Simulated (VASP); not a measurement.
Input:

```
CSi
1.0
    8.75833     0.00000     0.00000
    0.00000     8.75833     0.00000
    0.00000     0.00000     8.75833
Si C
31 31
Direct
  0.50000   0.00000   0.00000
  0.75000   0.25000   0.00000
  0.75000   0.00000   0.25000
  0.00000   0.00000   0.00000
  0.25000   0.25000   0.00000
  0.50000   0.50000   0.00000
  0.75000   0.75000   0.00000
  0.25000   0.00000   0.25000
  0.50028   0.25549   0.24733
  0.75262   0.49853   0.24981
  0.50000   0.00000   0.50000
  0.74492   0.25149   0.49526
  0.75000   0.00000   0.75000
  0.00000   0.50000   0.00000
  0.25000   0.75000   0.00000
  0.00000   0.25000   0.25000
  0.25496   0.49570   0.25378
  0.50335   0.75229   0.25007
  0.00000   0.00000   0.50000
  0.24450   0.25101   0.50220
  0.74581   0.74749   0.50173
  0.25000   0.00000   0.75000
  0.50267   0.24790   0.74653
  0.75117   0.49541   0.75555
  0.00000   0.75000   0.25000
  0.00000   0.50000   0.50000
  0.25185   0.74825   0.49740
  0.00000   0.25000   0.75000
  0.25178   0.50104   0.75452
  0.49865   0.74532   0.74511
  0.00000   0.75000   0.75000
  0.62500   0.12500   0.12500
  0.87500   0.37500   0.12500
  0.87500   0.12500   0.37500
  0.12500   0.12500   0.12500
  0.37500   0.37500   0.12500
  0.62500   0.62500   0.12500
  0.87500   0.87500   0.12500
  0.37500   0.12500   0.37500
  0.87500   0.62500   0.37500
  0.62500   0.12500   0.62500
  0.87500   0.37500   0.62500
  0.87500   0.12500   0.87500
  0.12500   0.62500   0.12500
  0.37500   0.87500   0.12500
  0.12500   0.37500   0.37500
  0.37400   0.62690   0.36971
  0.62500   0.87500   0.37500
  0.12500   0.12500   0.62500
  0.37341   0.37665   0.62191
  0.62331   0.62735   0.62905
  0.87500   0.87500   0.62500
  0.37500   0.12500   0.87500
  0.62500   0.37500   0.87500
  0.87500   0.62500   0.87500
  0.12500   0.87500   0.37500
  0.12500   0.62500   0.62500
  0.37500   0.87500   0.62500
  0.12500   0.37500   0.87500
  0.37500   0.62500   0.87500
  0.62500   0.87500   0.87500
  0.12500   0.87500   0.87500
```
Cell charge -2.

These are PBE GGA, VASP's PBE PAW potentials (set 64) (plane waves; VASP) values and carry that method's errors. Settings: PREC = Normal, LREAL = Auto, ISYM = 0, NELECT = 250.0, EDIFF = 1E-5, 400 eV cut-off, 1×1×1 Γ-centred mesh, Gaussian smearing of 0.050 eV, potentials Si C. Starting moments (MAGMOM): 62*0.0323. The cell's moment is fixed (NUPDOWN = 2).

At this cut-off the stress carries a Pulay error, which pulls relaxed volumes low. The cell is charged, with a uniform compensating background. The supercell is sampled at Γ alone, which is coarse: total energies, pressure and levels can be off, energies of defects by several tenths of an eV.

Task: The ions are relaxed. What does this cell relax into?

Result: 
```
CSi
1.0
    8.75833     0.00000     0.00000
    0.00000     8.75833     0.00000
    0.00000     0.00000     8.75833
Si C
31 31
Cartesian
  4.36486   8.75098   8.75111
  6.57313   2.19507   8.73623
  6.57267   8.73549   2.19587
  8.75791   8.74568   8.74525
  2.19826   2.18792   8.74847
  4.37376   4.37307   8.74591
  6.58003   6.57067   8.74540
  2.19766   8.75013   2.18739
  4.38614   2.17278   2.17310
  6.58713   4.36847   2.17097
  4.37325   8.74547   4.37304
  6.58628   2.17347   4.36651
  6.57923   8.74657   6.56946
  8.75796   4.37491   8.75412
  2.19512   6.57117   8.75531
  0.00876   2.19571   2.19539
  2.21164   4.39017   2.22879
  4.35169   6.55309   2.22105
  8.75735   8.75383   4.37418
  2.21136   2.22931   4.39060
  6.54605   6.56212   4.38059
  2.19578   8.75440   6.57025
  4.35156   2.22142   6.55312
  6.54731   4.37902   6.56356
  0.00375   6.57095   2.18837
  0.00682   4.37410   4.37407
  2.21848   6.54378   4.36260
  0.00381   2.18784   6.57091
  2.21705   4.36476   6.54496
  4.37270   6.55513   6.55666
  8.75376   6.57006   6.56922
  5.49069   1.09413   1.09485
  7.65945   3.26865   1.09534
  7.65909   1.09550   3.26815
  1.09638   1.09008   1.08867
  3.29778   3.28855   1.11402
  5.46805   5.46266   1.10575
  7.66637   7.65883   1.09066
  3.29745   1.11423   3.28900
  7.64674   5.46112   3.28914
  5.46753   1.10771   5.46097
  7.64776   3.28895   5.46129
  7.66635   1.09046   7.65837
  1.08597   5.46517   1.08334
  3.29245   7.67326   1.08506
  1.08965   3.28373   3.28328
  3.20175   5.55223   3.20383
  5.47058   7.66027   3.28118
  1.08585   1.08238   5.46535
  3.19947   3.20514   5.55361
  5.57143   5.57217   5.57460
  7.66805   7.66950   5.46522
  3.29304   1.08464   7.67234
  5.47101   3.28028   7.66139
  7.66940   5.46586   7.66929
  1.08908   7.67744   3.29085
  1.08963   5.47525   5.47365
  3.28230   7.66493   5.47394
  1.08871   3.29117   7.67699
  3.28138   5.47386   7.66711
  5.46719   7.67254   7.67168
  1.09662   7.66155   7.66094
```
Cell charge -2. The cell ends with 2.00 μB, on the first 30 sites 0.01 0.01 0.01 0.01 0.00 0.00 0.00 0.00 0.01 0.00 0.00 0.00 0.00 0.01 0.00 0.01 0.00 0.00 0.01 0.00 0.00 0.00 0.00 0.00 0.01 0.00 0.00 0.01 0.00 0.00 μB.

Task: How much energy does the relaxation gain?

Result: The energy (σ→0) changes by -13.7 meV/atom, in 14 ionic steps.

```csv
step,E(σ→0) (eV),max force (eV/Å),pressure (GPa),volume (Å³)
1,-438.3069,2.062,2.95,671.84
2,-438.8781,1.402,3.43,671.84
3,-438.9583,0.872,3.21,671.84
4,-439.0888,0.439,3.59,671.84
5,-439.0889,0.410,3.57,671.84
6,-439.1321,0.208,3.72,671.84
7,-439.1321,0.205,3.72,671.84
8,-439.1463,0.122,3.80,671.84
9,-439.1464,0.120,3.80,671.84
10,-439.1511,0.060,3.84,671.84
11,-439.1512,0.064,3.84,671.84
12,-439.1535,0.032,3.85,671.84
13,-439.1536,0.036,3.85,671.84
14,-439.1549,0.025,3.86,671.84
```

The cell is a supercell with a defect, built from SiC (zinc blende): vac_Si-vac_C, charge -2.
